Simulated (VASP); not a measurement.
```yaml
crystal:
  lattice:
    - [2.86280, 0.00000, 0.00000]
    - [0.00000, 2.86280, 0.00000]
    - [0.00000, 0.00000, 2.86280]
  atoms:
    - { symbol: Al, position: [0.50000, 0.50000, 0.50000] }
    - { symbol: Ni, position: [0.00000, 0.00000, 0.00000] }
```

Method: PBEsol GGA, VASP's PBE PAW potentials (set 64) (plane waves; VASP). Settings: 480 eV cut-off, 16×16×16 Γ-centred mesh, first-order Methfessel-Paxton smearing of 0.10 eV, potentials Al Ni.

Each row applies one change to this cell, which was relaxed at other settings and keeps the small stress of the first row; at a fixed cut-off the stress holds a Pulay part, so it need not integrate to ΔE exactly. Stress is in GPa, positive when the cell is compressed.

```csv
change,ΔE (meV/atom),σxx,σyy,σzz,"largest shear component, with its sign (GPa)",largest force (eV/Å)
none,0.0,0.00,0.00,0.00,0.00,0.000
isotropic strain of +0.5 %,1.4,-2.51,-2.51,-2.51,0.00,0.000
isotropic strain of -0.5 %,1.5,2.68,2.68,2.68,0.00,0.000
isotropic strain of +1.0 %,5.5,-4.85,-4.85,-4.85,0.00,0.000
isotropic strain of -1.0 %,5.9,5.54,5.54,5.54,0.00,0.000
isotropic strain of +1.5 %,12.1,-7.01,-7.01,-7.01,0.00,0.000
isotropic strain of -1.5 %,13.5,8.62,8.62,8.62,0.00,0.000
isotropic strain of +2.0 %,21.2,-9.03,-9.03,-9.03,0.00,0.000
isotropic strain of -2.0 %,24.4,11.92,11.92,11.92,0.00,0.000
isotropic strain of +2.5 %,32.6,-10.90,-10.90,-10.90,0.00,0.000
isotropic strain of -2.5 %,38.8,15.49,15.49,15.49,0.00,0.000
isotropic strain of +3.0 %,46.2,-12.63,-12.63,-12.63,0.00,0.000
isotropic strain of -3.0 %,56.8,19.25,19.25,19.25,0.00,0.000
```

Failed runs are left out, and for metals the shear rows, which the mesh's noise covers.

The compound is NiAl in the CsCl type structure. The run is not spin-polarised, so no magnetic state was tried. The electron count is odd and the run is not spin-polarised, which forces a metal.
